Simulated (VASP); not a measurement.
Method: PBEsol GGA, VASP's PBE PAW potentials (set 64) (plane waves; VASP).

Gaps are without spin-orbit coupling.

Q: Order these relaxed crystals by band gap, smallest first: HgTe, P3_221 (154); MoSe2, R3m (160); Mg3Sb2, P-3m1 (164); PbI2, P6_3mc (186).

A: Mg3Sb2, P-3m1 (164) (0.17 eV), HgTe, P3_221 (154) (0.37 eV), MoSe2, R3m (160) (0.88 eV), PbI2, P6_3mc (186) (2.16 eV)
